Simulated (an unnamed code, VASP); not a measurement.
## GaN (honeycomb GaN, 1 layer): VASP beside the unnamed code

Wanted: the spread between two codes on one cell, functional and k mesh. The structure shown is the end of the unnamed-code relaxation below.

Program: the unnamed code. Level of theory: plane waves, with VASP 6.6.1 beside it; PBE. Results are calculated unless marked as measured.

## 1. Starting point

The cell holds 2 atoms: 1 N and 1 Ga. Its edges and angles: a = 3.211 Å, b = 3.211 Å, c = 22.000 Å, α = 90.0°, β = 90.0°, γ = 120.0°. Vacuum lies along c.

## 2. The unnamed code: relaxation, PBE

The unnamed code runs on its default PAW (the set named soft_2) files.

This run makes the geometry at which the two programs are then compared.

Input file input.yaml:

```yaml
crystal:
  lattice:
    - [3.21, 0.0, 0.0]
    - [-1.605, 2.7799415461, 0.0]
    - [0.0, 0.0, 22.0]
  atoms:
    - { symbol: "N", position: [0.6666666667, 0.3333333333, 0.5] }
    - { symbol: Ga, position: [0.3333333333, 0.6666666667, 0.5] }
kpoints:
  mp_grid: { grid: [12, 12, 1] }
hamiltonian:
  xc: pbe
scf:
  occupations: { method: fermi_dirac, width: 0.05 }
  convergence: { dr2_threshold: 1.0e-08 }
efield:
  axis: 3
  dipole_correction: true
  ramp_position: 0.97
  ramp_width: 0.04
relax:
  f_tol: 0.01
  cell: { fix: [c, alpha, beta] }
output:
  write_potential: true
  write_density: true
  volumetric_format: npy
```

Run with:

```console
> dft run input.yaml --threads 2 --pin off --max-ram 4096MiB --backend cpu --events-out ev --progress --plain --runs-dir out
```

Numbers of over 12 decimals in the logs are rounded to 6 here.

The log of the run:

```text
Warning: relax.cell: scf.convergence.dr2_threshold = 1e-8 eV is looser than the 2e-10 eV advised for a relaxation that steers and ends on the stress (1e-10 eV for each atom of the cell: 2). What an SCF threshold leaves in a stress goes as its square root, and in the free energy as the threshold itself, and one threshold admits the most on a small cell: [figures from the program's tests cut] Set scf.convergence.dr2_threshold to 2e-10 eV or tighter. The threshold is an SCF's pass mark: one that does not reach it within its budget of iterations ends unconverged, or closes short of it on a stop that the run arms, and scf.convergence.dr2_threshold's page says what that costs each kind of run
Engine: dft, aarch64-unknown-linux-gnu
Pseudopotentials: kind: paw
Pseudopotential: N, paw, valence charge 5, recommended cutoff 420 eV (normal), N.paw
Pseudopotential: Ga, paw, valence charge 13, recommended cutoff 420 eV (normal), Ga.paw
Functional definition: PBE
  parameter kappa = 0.804
  parameter beta = 0.066725
  exchange = pbe_x(kappa = kappa, mu = beta*pi^2/3)
  correlation = pbe_c(beta = beta)
Crystal: 2 atoms, lattice volume = 196.319 Å³
Basis set: ecut = 420 eV, 3925 PW (Γ), exchange–correlation on 48×48×300 points (8 copies of the dense FFT grid, shifted against one another)
Bands: 13, of which v1, the nominal top of the filled ones, is band 9 counted from 1 (8 counted from 0)
Symmetry: 6 space group operations
k-points: 19 of 144 (time reversal used)
Non-local potential: N, projectors of the file, l = 0: 2, l = 1: 2, l = 2: 1
Non-local potential: Ga, projectors of the file, l = 0: 2, l = 1: 2, l = 2: 3, l = 3: 1
PAW form: soft (Blöchl's): semilocal exchange-correlation on the pseudo side does not see the compensation charge
PAW one-centre angular grid: N, 110 points (default); XC on 64 Gauss nodes
PAW one-centre angular grid: Ga, 590 points (default); XC on 64 Gauss nodes
Initial density: superposition of atomic densities (neutral atoms: chi_scale 0, normalization atom), corrected by the library's trained network
Initial wavefunctions: pseudopotential atomic-orbital guess
Functional: x = pbe(κ = 0.804, μ = 0.219515), c = pbe(β = 0.066725)
SCF iter   1: F=—  HF=-4167.205828 eV  |F-HF|=—  |Δ(HF+E_count)|=         —  Δρ=1.90e-3  dr2=5.92e-3  ethr=1.77e-3  p=-0.000 e·Å  D=-8.27e-7 V/Å  ΔV_dip=0.00 eV  dr2_dipole=5.44e-10  V_vac-E_F(+/−)=3.97/3.97 eV  ⟨swp⟩=6.3  Hψ=1525  notcnv=0
efield: sawtooth ramp at fractional position 0.9700 (set: `efield.ramp_position`, or a place that a band, a saddle search or an elastic batch's reference lends), width 0.0400; the density the first Hamiltonian is built on has a dipole p = -0.000 e·Å; the dipole correction subtracts the counter field D = -8.27e-7 V/Å, which shifts the + side's vacuum level by +0.00 eV against the − side's; the planar-averaged density in the ramp window peaks in size at 8.4e-6 e/Å³
preconditioner: auto → none  [insulator: Δε(μ)=2.102 eV  Ē_g=15.956 eV  σ=0.050 eV  W_gap=1.00  n_scr=12 (ndim 8)  ℏωp=11.2 eV  f_vac=0.808  D(μ)=0.00/eV (n_scr^D=0)  ε∞_Penn≈1.5]
SCF iter   2: F=—  HF=-4167.206407 eV  |F-HF|=—  |Δ(HF+E_count)|=   5.79e-4  Δρ=1.12e-3  dr2=2.41e-3  ethr=3.29e-5  p=0.000 e·Å  D=1.50e-5 V/Å  ΔV_dip=-0.00 eV  dr2_dipole=1.31e-9  V_vac-E_F(+/−)=4.14/4.14 eV  ⟨swp⟩=2.2  Hψ=618  notcnv=0
SCF iter   3: F=—  HF=-4167.206184 eV  |F-HF|=—  |Δ(HF+E_count)|=   2.22e-4  Δρ=4.23e-4  dr2=2.00e-4  ethr=1.34e-5  p=-0.000 e·Å  D=-1.51e-7 V/Å  ΔV_dip=0.00 eV  dr2_dipole=1.57e-12  V_vac-E_F(+/−)=4.12/4.12 eV  ⟨swp⟩=2.0  Hψ=362  notcnv=0
SCF iter   4: F=—  HF=-4167.206469 eV  |F-HF|=—  |Δ(HF+E_count)|=   2.85e-4  Δρ=5.09e-5  dr2=3.59e-6  ethr=1.11e-6  p=0.000 e·Å  D=6.32e-7 V/Å  ΔV_dip=-0.00 eV  dr2_dipole=5.74e-13  V_vac-E_F(+/−)=4.17/4.17 eV  ⟨swp⟩=2.0  Hψ=400  notcnv=0
SCF iter   5: F=—  HF=-4167.206457 eV  |F-HF|=—  |Δ(HF+E_count)|=   1.20e-5  Δρ=1.78e-5  dr2=3.87e-7  ethr=1.99e-8  p=0.000 e·Å  D=2.91e-9 V/Å  ΔV_dip=-0.00 eV  dr2_dipole=7.42e-13  V_vac-E_F(+/−)=4.18/4.18 eV  ⟨swp⟩=2.0  Hψ=463  notcnv=0
SCF iter   6: F=—  HF=-4167.206460 eV  |F-HF|=—  |Δ(HF+E_count)|=   2.68e-6  Δρ=4.12e-6  dr2=2.11e-8  ethr=2.15e-9  p=0.000 e·Å  D=7.50e-7 V/Å  ΔV_dip=-0.00 eV  dr2_dipole=8.54e-13  V_vac-E_F(+/−)=4.18/4.18 eV  ⟨swp⟩=2.0  Hψ=463  notcnv=0
SCF iter   7: F=-4167.206460 eV  HF=-4167.206460 eV  |F-HF|=2.89e-9  |Δ(HF+E_count)|=   7.71e-8  Δρ=1.27e-6  dr2=1.87e-9  ethr=5.56e-11  p=0.000 e·Å  D=2.09e-7 V/Å  ΔV_dip=-0.00 eV  dr2_dipole=1.78e-13  V_vac-E_F(+/−)=4.18/4.18 eV  ⟨swp⟩=8.5  Hψ=1491  notcnv=0
SCF 1 converged in 7 iterations: F = -4167.206460 eV  dr2 = 1.87e-9
[...]
SCF iter   4: F=-4167.206455 eV  HF=-4167.206455 eV  |F-HF|=8.88e-9  |Δ(HF+E_count)|=   3.78e-9  Δρ=1.95e-6  dr2=3.89e-9  ethr=5.56e-11  p=0.000 e·Å  D=4.29e-7 V/Å  ΔV_dip=-0.00 eV  dr2_dipole=1.28e-15  V_vac-E_F(+/−)=4.18/4.18 eV  ⟨swp⟩=8.7  Hψ=1533  notcnv=0
SCF 2 converged in 4 iterations: F = -4167.206455 eV  dr2 = 3.89e-9
relax step   2: F+E_penalty+E_count = -4167.20645503 eV  Δ(F+E_penalty+E_count) = +5.121e-6 eV  max|allowed force component| = 8.862e-7 eV/Å  Δτ_max = 0.0000 Å  P = +0.020 GPa  Ω = 196.455 Å³  energy of the carried Pulay correction = -4.457e-5 eV  fix = [c, alpha, beta]  reactions: c -0.000 GPa  (4 SCF iters, accepted)
Initial wavefunctions: pseudopotential atomic-orbital guess (no wavefunctions were taken with the density)
iter 1 solved again at ethr=3.44e-8 eV; its pass at ethr=3.10e-3 eV (dr2=6.19e-6 eV) is discarded
SCF iter   1: F=—  HF=-4167.206304 eV  |F-HF|=—  |Δ(HF+E_count)|=         —  Δρ=2.07e-5  dr2=2.65e-8  ethr=3.44e-8  p=0.000 e·Å  D=4.29e-7 V/Å  ΔV_dip=-0.00 eV  dr2_dipole=6.10e-21  V_vac-E_F(+/−)=4.18/4.18 eV  ⟨swp⟩=4.4  Hψ=2352  notcnv=0
efield: sawtooth ramp at fractional position 0.9700 (set: `efield.ramp_position`, or a place that a band, a saddle search or an elastic batch's reference lends), width 0.0400; the density the first Hamiltonian is built on has a dipole p = 0.000 e·Å; the dipole correction subtracts the counter field D = 4.29e-7 V/Å, which shifts the + side's vacuum level by -0.00 eV against the − side's; the planar-averaged density in the ramp window peaks in size at 5.8e-6 e/Å³
preconditioner: auto → none  [insulator: Δε(μ)=2.160 eV  Ē_g=16.003 eV  σ=0.050 eV  W_gap=1.00  n_scr=12 (ndim 8)  ℏωp=11.2 eV  f_vac=0.806  D(μ)=0.00/eV (n_scr^D=0)  ε∞_Penn≈1.5]
SCF iter   2: F=—  HF=-4167.206428 eV  |F-HF|=—  |Δ(HF+E_count)|=   1.24e-4  Δρ=1.05e-5  dr2=1.55e-8  ethr=1.47e-10  p=0.000 e·Å  D=4.29e-7 V/Å  ΔV_dip=-0.00 eV  dr2_dipole=1.35e-15  V_vac-E_F(+/−)=4.18/4.18 eV  ⟨swp⟩=3.0  Hψ=442  notcnv=0
iter 3 met the thresholds in force, and the SCF goes on: an eigenvalue changes by 115.47 meV, over its tolerance of 3.16 meV (output.eigenvalues, Limitations)
SCF iter   3: F=-4167.206501 eV  HF=-4167.206461 eV  |F-HF|=3.93e-5  |Δ(HF+E_count)|=   3.34e-5  Δρ=6.16e-6  dr2=3.36e-9  ethr=5.56e-11  p=0.000 e·Å  D=4.50e-7 V/Å  ΔV_dip=-0.00 eV  dr2_dipole=2.75e-16  V_vac-E_F(+/−)=4.18/4.18 eV  ⟨swp⟩=13.4  Hψ=1918  notcnv=0
iter 4 met the thresholds in force, and the SCF goes on: an eigenvalue changes by 63.58 meV, over its tolerance of 3.16 meV (output.eigenvalues, Limitations)
SCF iter   4: F=-4167.206501 eV  HF=-4167.206489 eV  |F-HF|=1.16e-5  |Δ(HF+E_count)|=   2.77e-5  Δρ=2.75e-6  dr2=5.05e-10  ethr=1.87e-11  p=0.000 e·Å  D=4.41e-7 V/Å  ΔV_dip=-0.00 eV  dr2_dipole=1.50e-16  V_vac-E_F(+/−)=4.18/4.18 eV  ⟨swp⟩=8.5  Hψ=1749  notcnv=0
Mixer restart at iter 4: flushing history
SCF iter   5: F=-4167.206501 eV  HF=-4167.206501 eV  |F-HF|=1.02e-9  |Δ(HF+E_count)|=   1.16e-5  Δρ=5.76e-7  dr2=3.81e-10  ethr=2.80e-12  p=0.000 e·Å  D=4.24e-7 V/Å  ΔV_dip=-0.00 eV  dr2_dipole=1.17e-15  V_vac-E_F(+/−)=4.18/4.18 eV  ⟨swp⟩=8.4  Hψ=1804  notcnv=0
SCF 3 converged in 5 iterations: F = -4167.206501 eV  dr2 = 3.81e-10
relax step   3: F+E_penalty+E_count = -4167.20650062 eV  Δ(F+E_penalty+E_count) = -4.560e-5 eV  max|allowed force component| = 8.992e-7 eV/Å  Δτ_max = 0.0000 Å  P = +0.021 GPa  Ω = 196.455 Å³  fix = [c, alpha, beta]  reactions: c -0.000 GPa  stress off target by 3.12e-2 GPa on what of the cell is left free  SCF on the basis re-selected at this cell (its energy is not comparable with the rows above)  (5 SCF iters)
basis re-selected at this cell: Δ(F+E_penalty+E_count) = -4.560e-5 eV, ΔP = +0.000 GPa vs the last step (what re-selecting the basis moved, of the pressure what is left beyond the Pulay correction that the steps carried, after the strain that the cell walked since its last selection, with what the two solves' SCF thresholds leave and, on support functions, any second-order correction that the steps lacked; it is no m [...]
WARN: The output density's exchange-correlation potential varies sharply where the density is thin. Do not read a vacuum level from v_tot or v_xc, or from such a field of the output density. On a cell that repeats whose density bears no net charge and no dipole along the vacuum's axis use v_es (v_loc + v_h of the components); under efield.dipole_correction with no amplitude use v_es + v_field, which holds any externa [...]
SCF converged after 5 iterations
an eigenvalue changed by more than its tolerance at an iteration that met the thresholds in force, so the SCF went on 2 times, its first undamped step at iteration 4: the last check found none over its tolerance
Free energy (F): -4167.206501 eV
Harris-Foulkes:  -4167.206501 eV  (|F-HF|=1.02e-9)
Internal energy: -4167.206501 eV  (E = F + TS)
E sigma→0 (E₀):  -4167.206501 eV
Fermi energy:    -2.481745 eV
Dipole field:    D = 0.000000 V/Å  (p = 0.000001 e·Å, saw-weighted, corrected)
Work function:   Φ+ = 4.1832 eV   Φ− = 4.1832 eV
Levels:          The Fermi level and band energies are counted from a zero that moves with the ramp; work functions are not
--- Per-component energies (eV) ---
  E_band       = -238.739306
  E_kinetic    = 244.538451
  E_local      = -12359.469512  (includes V_loc(G=0)·N_el)
  E_nonlocal   = 472.860822
  E_hartree    = 5984.878042
  E_xc         = -127.707140
  E_vxc        = -132.440932  (∫ρ·V_xc dr)
  E_paw        = -2118.370520  (= ΣΔE_a)
  E_vpaw       = -433.983190  (= ΣTr[D̂ρ^β])
  E_aug_tail   = -0.000033  (compensation charges beyond the density's cutoff)
  E_efield     = 0.000000  (sawtooth field / dipole correction)
  E_vefield    = -0.000002  (∫n·V_field dr)
  E_ewald      = 3736.063390
  E_smearing   = -0.000000  (= −TS)
  E_closure    = -0.000000  (closes the sum)
  Σ components = -4167.206501   (vs F -4167.206501, Δ=0.00e0)
--- Forces (eV/Å), atoms counted from 1 ---
  atom   1  N      0.00000000     0.00000000     0.00000083
  atom   2  Ga     0.00000000    -0.00000000    -0.00000096
  max |Σ_I F_I| component: 1.30e-7 eV/Å
--- Stress (GPa, compression-positive) ---
        0.031185       0.000000      -0.000000
        0.000000       0.031185       0.000000
       -0.000000       0.000000      -0.000154
  P = ⅓ Tr σ = 0.0207 GPa (0.207 kbar)
--- Band table (eV; the first three rows and the last of 19) ---
  k-point 0: bands = [... 5 lower, -16.0564, -6.1646, -3.8910, -3.8910, -1.4339, 1.1744, 1.5071, 1.9951]
  k-point 1: bands = [... 5 lower, -16.0190, -6.0549, -4.5163, -4.0326, -0.9745, 1.2695, 1.6717, 2.1504]
  k-point 2: bands = [... 5 lower, -15.9012, -5.7545, -5.7376, -4.3980, -0.1852, 1.5169, 2.1259, 2.5974]
  k-point 18: bands = [... 5 lower, -14.5242, -9.1435, -7.8400, -3.5933, 1.4786, 3.7930, 5.2829, 5.7498]
--- Relaxed structure (2 steps of the walk, 2 accepted, 1 SCFs on fresh bases) ---
  F+E_penalty+E_count = -4167.20650062 eV   max|allowed force component| = 8.992e-7 eV/Å   (the final SCF, on the basis selected at the relaxed cell)
  cell:  # Å, volume = 196.4554 Å³
    - [3.211111, 0, 0]
    - [-1.605556, 2.780904, 0]
    - [0, 0, 22.0]
  atoms:
    - { symbol: N, position: [0.666667, 0.333333, 0.500000] }
    - { symbol: Ga, position: [0.333333, 0.666667, 0.500000] }
```

It took 6.1 s on 2 threads of Arm Neoverse V2, shared host; peak memory 0.4 GiB.

(Continued in part 2 of 2.)

[Lines on the potential files, build, host, timing and source positions are cut from VASP's logs without a mark.]

[Logs are printed without paths, hosts, clocks, repeated set-up lines and the standing remarks that a program may print on its own settings, such as how far it seeks lower states.]

[Hosts, paths, dates, database ids (printed as entryN), source tags and the programs' standing remarks are cut or masked in the printed files.]

[VASP runs that did not converge can be left out without a line of their own.]
